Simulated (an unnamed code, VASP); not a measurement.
# TiGe2N4 (TiGe2N4 bilayer, AB): VASP beside the unnamed code, part 2 of 2

Aim: how closely do two programs agree when they are given the same cell, functional and k mesh? The cell is taken from a series of runs on this material, whose earlier steps may have relaxed, scaled, displaced or heated it; both programs get it as it stands.

VASP 6.6.1 and the unnamed code.

So far: The structure; VASP: single point, LDA.

## (3) the unnamed code: single point, LDA

Level of this step: the unnamed code beside VASP: Kohn-Sham DFT, plane waves, LDA (unnamed code).

The unnamed code runs on its default PAW (the set named soft_2) files.

The same cell, functional (in two slightly different forms), mesh and smearing now go to the unnamed code, which takes its cutoff from its data sets.

input.yaml

```yaml
crystal:
  lattice:
    - [3.0041045441, 0.0, 0.0]
    - [-1.5020522721, 2.6016308508, 0.0]
    - [0.0, 0.0, 35.1366264791]
  atoms:
    - { symbol: "N", position: [0.0, 0.0, 0.2561429739] }
    - { symbol: Ge, position: [0.3333333333, 0.6666666667, 0.2731012006] }
    - { symbol: "N", position: [0.3333333333, 0.6666666667, 0.3258886073] }
    - { symbol: Ti, position: [0.0, 0.0, 0.3581760224] }
    - { symbol: "N", position: [0.3333333333, 0.6666666667, 0.3904602757] }
    - { symbol: Ge, position: [0.3333333333, 0.6666666667, 0.4432360811] }
    - { symbol: "N", position: [0.0, 0.0, 0.4601239807] }
    - { symbol: "N", position: [0.3333333333, 0.6666666667, 0.5398085599] }
    - { symbol: Ge, position: [0.6666666667, 0.3333333333, 0.5567558397] }
    - { symbol: "N", position: [0.6666666667, 0.3333333333, 0.6095369579] }
    - { symbol: Ti, position: [0.3333333333, 0.6666666667, 0.6418296507] }
    - { symbol: "N", position: [0.6666666667, 0.3333333333, 0.6741115609] }
    - { symbol: Ge, position: [0.6666666667, 0.3333333333, 0.7268991099] }
    - { symbol: "N", position: [0.3333333333, 0.6666666667, 0.7438570261] }
kpoints:
  mp_grid: { grid: [18, 18, 1] }
  band_path:
    path: [[0, 0, 0], [0.5, 0, 0], [0.33333333, 0.33333333, 0], [0, 0, 0]]
    npoints: 16
hamiltonian:
  xc: lda
scf:
  occupations: { method: fermi_dirac, width: 0.05 }
  convergence: { dr2_threshold: 1.0e-10 }
efield:
  axis: 3
  dipole_correction: true
  ramp_position: 0.97
  ramp_width: 0.06
  amplitude: 0
output:
  dos: { projected: true, e_range: [-6, 5] }
  bader: true
  write_potential: true
  write_density: true
  volumetric_format: npy
  elf: true
```

Run with:

```bash
> dft run input.yaml --threads 4 --pin off --max-ram 12288MiB --backend cpu --events-out ev --progress --plain --runs-dir out
```

Numbers of over 12 decimals in the logs are rounded to 6 here.

The program printed:

```text
Engine: dft, x86_64-unknown-linux-gnu
Pseudopotentials: kind: paw
Pseudopotential: N, paw, valence charge 5, recommended cutoff 420 eV (normal), N.paw
Pseudopotential: Ge, paw, valence charge 14, recommended cutoff 420 eV (normal), Ge.paw
Pseudopotential: Ti, paw, valence charge 12, recommended cutoff 420 eV (normal), Ti.paw
Functional definition: SPW92
  exchange = slater_x
  correlation = pw_c
Crystal: 14 atoms, lattice volume = 274.613 Å³
Basis set: ecut = 420 eV, 5181 PW (Γ)
Bands: 74, of which v1, the nominal top of the filled ones, is band 60 counted from 1 (59 counted from 0)
Symmetry: 6 space group operations
Space group: P3m1 (ITA 156), of the structure as read, at distance tolerance 6.5e-5 Å
k-points: 37 of 324 (time reversal used)
Non-local potential: N, projectors of the file, l = 0: 2, l = 1: 2, l = 2: 1
Non-local potential: Ge, projectors of the file, l = 0: 2, l = 1: 2, l = 2: 3, l = 3: 1
Non-local potential: Ti, projectors of the file, l = 0: 3, l = 1: 2, l = 2: 3, l = 3: 1
PAW form: soft (Blöchl's): semilocal exchange-correlation on the pseudo side does not see the compensation charge
PAW frozen core: N, regenerated for the run's functional, and the local potential with it (the file was generated under x = pbe(κ = 0.804, μ = 0.219515), c = pbe(β = 0.066725))
PAW frozen core: Ge, regenerated for the run's functional, and the local potential with it (the file was generated under x = pbe(κ = 0.804, μ = 0.219515), c = pbe(β = 0.066725))
PAW frozen core: Ti, regenerated for the run's functional, and the local potential with it (the file was generated under x = pbe(κ = 0.804, μ = 0.219515), c = pbe(β = 0.066725))
PAW one-centre angular grid: N, 110 points (default); XC on 64 Gauss nodes
PAW one-centre angular grid: Ge, 590 points (default); XC on 64 Gauss nodes
PAW one-centre angular grid: Ti, 590 points (default); XC on 64 Gauss nodes
Initial density: superposition of atomic densities (neutral atoms: chi_scale 0, normalization atom), corrected by the library's trained network
Initial wavefunctions: pseudopotential atomic-orbital guess
Functional: x = slater, c = lda
SCF iter   1: F=—  HF=-24761.630626 eV  |F-HF|=—  |Δ(HF+E_count)|=         —  Δρ=9.03e-3  dr2=3.57e-1  ethr=1.77e-3  p=0.001 e·Å  D=8.35e-4 V/Å  ΔV_dip=-0.03 eV  dr2_dipole=4.42e-4  V_vac-E_F(+/−)=6.03/6.06 eV  ⟨swp⟩=7.2  Hψ=11738  notcnv=0  defer=107
efield: sawtooth ramp at fractional position 0.9700 (set: `efield.ramp_position`, or a place that a band, a saddle search or an elastic batch's reference lends), width 0.0600; the density the first Hamiltonian is built on has a dipole p = 0.001 e·Å; the dipole correction subtracts the counter field D = 8.35e-4 V/Å, which shifts the + side's vacuum level by -0.03 eV against the − side's; the planar-averaged density in the ramp window peaks in size at 2.5e-5 e/Å³
preconditioner: auto → Resta (q_TF=auto, 2.377 Å⁻¹)  ε∞=2.7  [insulator: Δε(μ)=1.103 eV  Ē_g=17.515 eV  σ=0.050 eV  W_gap=1.00  n_scr=26 (ndim 8)  ℏωp=22.9 eV  f_vac=0.439  D(μ)=0.00/eV (n_scr^D=0)  ε∞_Penn≈2.7  vacuum switching on, ρ_ref=2.2e-2 e/Å³]
SCF iter   2: F=—  HF=-24761.552376 eV  |F-HF|=—  |Δ(HF+E_count)|=   7.82e-2  Δρ=4.17e-3  dr2=1.21e-1  ethr=2.97e-4  p=0.008 e·Å  D=5.43e-3 V/Å  ΔV_dip=-0.19 eV  dr2_dipole=2.28e-4  V_vac-E_F(+/−)=6.09/6.28 eV  ⟨swp⟩=2.7  Hψ=4319  notcnv=0  defer=218
SCF iter   3: F=—  HF=-24761.547983 eV  |F-HF|=—  |Δ(HF+E_count)|=   4.39e-3  Δρ=2.92e-3  dr2=9.74e-2  ethr=1.01e-4  p=0.004 e·Å  D=2.78e-3 V/Å  ΔV_dip=-0.10 eV  dr2_dipole=1.78e-4  V_vac-E_F(+/−)=6.45/6.55 eV  ⟨swp⟩=2.4  Hψ=3470  notcnv=0  defer=218
SCF iter   4: F=—  HF=-24761.538982 eV  |F-HF|=—  |Δ(HF+E_count)|=   9.00e-3  Δρ=1.21e-3  dr2=2.62e-3  ethr=8.12e-5  p=0.006 e·Å  D=4.16e-3 V/Å  ΔV_dip=-0.15 eV  dr2_dipole=1.62e-7  V_vac-E_F(+/−)=6.32/6.46 eV  ⟨swp⟩=2.0  Hψ=3217  notcnv=0  defer=218
SCF iter   5: F=—  HF=-24761.538548 eV  |F-HF|=—  |Δ(HF+E_count)|=   4.34e-4  Δρ=3.22e-4  dr2=4.44e-4  ethr=2.19e-6  p=0.007 e·Å  D=4.73e-3 V/Å  ΔV_dip=-0.17 eV  dr2_dipole=1.17e-5  V_vac-E_F(+/−)=6.37/6.54 eV  ⟨swp⟩=2.4  Hψ=4342  notcnv=0  defer=218
SCF iter   6: F=—  HF=-24761.538501 eV  |F-HF|=—  |Δ(HF+E_count)|=   4.75e-5  Δρ=1.10e-4  dr2=3.42e-5  ethr=3.70e-7  p=0.006 e·Å  D=4.19e-3 V/Å  ΔV_dip=-0.15 eV  dr2_dipole=3.31e-6  V_vac-E_F(+/−)=6.37/6.52 eV  ⟨swp⟩=2.0  Hψ=3396  notcnv=0  defer=218
SCF iter   7: F=—  HF=-24761.538496 eV  |F-HF|=—  |Δ(HF+E_count)|=   4.85e-6  Δρ=6.76e-5  dr2=1.43e-5  ethr=2.85e-8  p=0.007 e·Å  D=4.50e-3 V/Å  ΔV_dip=-0.16 eV  dr2_dipole=2.20e-6  V_vac-E_F(+/−)=6.37/6.53 eV  ⟨swp⟩=2.6  Hψ=4927  notcnv=0  defer=218
[...]
SCF iter  11: F=—  HF=-24761.538592 eV  |F-HF|=—  |Δ(HF+E_count)|=   4.21e-8  Δρ=2.73e-6  dr2=1.42e-8  ethr=3.80e-10  p=0.007 e·Å  D=4.37e-3 V/Å  ΔV_dip=-0.15 eV  dr2_dipole=3.47e-10  V_vac-E_F(+/−)=6.37/6.52 eV  ⟨swp⟩=2.0  Hψ=3086  notcnv=0  defer=218
SCF iter  12: F=—  HF=-24761.538592 eV  |F-HF|=—  |Δ(HF+E_count)|=  5.82e-10  Δρ=1.57e-6  dr2=8.94e-9  ethr=1.18e-11  p=0.007 e·Å  D=4.37e-3 V/Å  ΔV_dip=-0.15 eV  dr2_dipole=2.02e-10  V_vac-E_F(+/−)=6.37/6.52 eV  ⟨swp⟩=3.3  Hψ=5362  notcnv=0  defer=218
SCF iter  13: F=—  HF=-24761.538592 eV  |F-HF|=—  |Δ(HF+E_count)|=  9.93e-10  Δρ=9.26e-7  dr2=3.96e-9  ethr=7.45e-12  p=0.007 e·Å  D=4.37e-3 V/Å  ΔV_dip=-0.15 eV  dr2_dipole=8.84e-13  V_vac-E_F(+/−)=6.37/6.52 eV  ⟨swp⟩=2.3  Hψ=3855  notcnv=0  defer=218
SCF iter  14: F=—  HF=-24761.538592 eV  |F-HF|=—  |Δ(HF+E_count)|=  4.98e-10  Δρ=2.59e-7  dr2=1.29e-10  ethr=3.30e-12  p=0.007 e·Å  D=4.37e-3 V/Å  ΔV_dip=-0.15 eV  dr2_dipole=3.23e-15  V_vac-E_F(+/−)=6.37/6.52 eV  ⟨swp⟩=2.2  Hψ=3276  notcnv=0  defer=218
SCF iter  15: F=—  HF=-24761.538592 eV  |F-HF|=—  |Δ(HF+E_count)|=  8.00e-11  Δρ=1.28e-7  dr2=1.09e-10  ethr=1.00e-12  p=0.007 e·Å  D=4.37e-3 V/Å  ΔV_dip=-0.15 eV  dr2_dipole=9.03e-13  V_vac-E_F(+/−)=6.37/6.52 eV  ⟨swp⟩=11.9  Hψ=8994  notcnv=0
SCF iter  16: F=-24761.538592 eV  HF=-24761.538592 eV  |F-HF|=5.82e-11  |Δ(HF+E_count)|=  1.82e-11  Δρ=5.29e-8  dr2=9.84e-12  ethr=1.00e-12  p=0.007 e·Å  D=4.37e-3 V/Å  ΔV_dip=-0.15 eV  dr2_dipole=1.09e-13  V_vac-E_F(+/−)=6.37/6.52 eV  ⟨swp⟩=2.0  Hψ=5069  notcnv=0
SCF 1 converged in 16 iterations: F = -24761.538592 eV  dr2 = 9.84e-12
  greatest PAW one-centre occupation: 0.999 electrons in one spin orbital (limit 2), on the Ti atom at site 3 (counted from 0), in its partial waves of l = 0
NSCF: frozen V_eff on 49 k-points
efield: sawtooth ramp at fractional position 0.9700 (kept from the solve that this one continues, or follows in the run), width 0.0600; the density the first Hamiltonian is built on has a dipole p = 0.007 e·Å; the dipole correction subtracts the counter field D = 4.37e-3 V/Å, which shifts the + side's vacuum level by -0.15 eV against the − side's; the planar-averaged density in the ramp window peaks in size at 1.8e-5 e/Å³
WARN: The output density's exchange-correlation potential varies sharply where the density is thin. Do not read a vacuum level from v_tot or v_xc, or from such a field of the output density. On a cell that repeats whose density bears no net charge and no dipole along the vacuum's axis use v_es (v_loc + v_h of the components); under efield.dipole_correction with no amplitude use v_es + v_field, which holds any externa [...]
SCF converged after 16 iterations
Free energy (F): -24761.538592 eV
Harris-Foulkes:  -24761.538592 eV  (|F-HF|=5.82e-11)
Internal energy: -24761.538562 eV  (E = F + TS)
E sigma→0 (E₀):  -24761.538577 eV
Entropy (-TS):   -0.000029 eV (-0.002 meV/atom)
Fermi energy:    3.277571 eV
Dipole field:    D = 0.004371 V/Å  (p = 0.006634 e·Å, saw-weighted, corrected)
Work function:   Φ+ = 6.3704 eV   Φ− = 6.5240 eV
Levels:          The Fermi level and band energies are counted from a zero that moves with the ramp; work functions are not
--- Per-component energies (eV) ---
  E_band       = -1656.009745
  E_kinetic    = 2046.049984
  E_local      = -207522.847219  (includes V_loc(G=0)·N_el)
  E_nonlocal   = 2101.999586
  E_hartree    = 102315.637424
  E_xc         = -972.261651
  E_vxc        = -1115.730573  (∫ρ·V_xc dr)
  E_paw        = -10722.780398  (= ΣΔE_a)
  E_vpaw       = -1796.758092  (= ΣTr[D̂ρ^β])
  E_aug_tail   = 0.001903  (compensation charges beyond the density's cutoff)
  E_efield     = 0.000014  (sawtooth field / dipole correction)
  E_vefield    = 0.000089  (∫n·V_field dr)
  E_ewald      = 87983.736235
  E_core_change = 8.925558  (= ΣΔE_core)
  E_smearing   = -0.000029  (= −TS)
  E_closure    = 0.000000  (closes the sum)
  Σ components = -24761.538592   (vs F -24761.538592, Δ=0.00e0)
--- Band table (eV; the first three rows and the last of 37) ---
  k-point 0: bands = [... 56 lower, 2.1075, 2.1075, 2.2129, 2.7679, 4.4814, 4.6968, 6.2051, 6.2867, ... 10 higher]
  k-point 1: bands = [... 56 lower, 2.0052, 2.0564, 2.3776, 2.8191, 4.5784, 4.7708, 6.2191, 6.2563, ... 10 higher]
  k-point 2: bands = [... 56 lower, 1.8411, 1.9154, 2.4987, 2.8458, 4.6480, 4.8052, 6.1548, 6.2792, ... 10 higher]
  k-point 36: bands = [... 56 lower, 1.6674, 1.8067, 2.2559, 2.4033, 4.1986, 4.3499, 5.3222, 5.4738, ... 10 higher]
--- Bader charges: 14 sites ---
  site symbol  charge [e]  shift [e]
     0      N     -1.4570     0.0172
     1     Ge      1.9526     0.0227
     2      N     -1.4568     0.0061
     3     Ti      1.9222     0.0012
     4      N     -1.4573     0.0061
     5     Ge      1.9553     0.0228
     6      N     -1.4609     0.0172
     7      N     -1.4550     0.0172
     8     Ge      1.9530     0.0227
     9      N     -1.4569     0.0061
    10     Ti      1.9222     0.0012
    11      N     -1.4569     0.0061
    12     Ge      1.9526     0.0227
    13      N     -1.4570     0.0172
  estimated error of the sums over rays = 5.9e-4 e
```

Run time: 63 s. Hardware: 4 threads of Intel Xeon Platinum 8488C (Sapphire Rapids), shared host; peak memory 1.3 GiB.

In the SCF lines HF is the Harris–Foulkes energy and dr2 the Hartree energy of the density residual, in eV; the loop may stop once dr2 is under the threshold and the program's other checks hold. Hψ counts applications of the Hamiltonian.

## (4) Differences

Known differences besides the potentials themselves: the cutoff is 420 eV in the unnamed code and 520 eV in VASP; VASP's log shows a relativistic correction to its local exchange, the unnamed code's none. Total energies have different zeros and are not compared.

Compared:

```tsv
quantity	unnamed code	VASP	difference
gap on the k mesh (eV)	0.924	0.916	+0.008
```

A gap on the mesh is an upper bound, since the band edges may lie between its points. Where the cell holds vacuum, a pressure given here is an average over it and none of the material.

## (5) Outcome

* difference in gap on the k mesh (single point, LDA): 0.0079 eV

In words: The difference in gap on the k mesh is 0.0079 eV (single point, LDA), within the 0.08 eV picked in this series as the mark of a large difference. How closely two codes agree says nothing of how well the functional describes the real material.

[Lines on the potential files, build, host, timing and source positions are cut from VASP's logs without a mark.]

[Logs are printed without paths, hosts, clocks, repeated set-up lines and the standing remarks that a program may print on its own settings, such as how far it seeks lower states.]

[Hosts, paths, dates, database ids (printed as entryN), source tags and the programs' standing remarks are cut or masked in the printed files.]

[VASP runs that did not converge can be left out without a line of their own.]
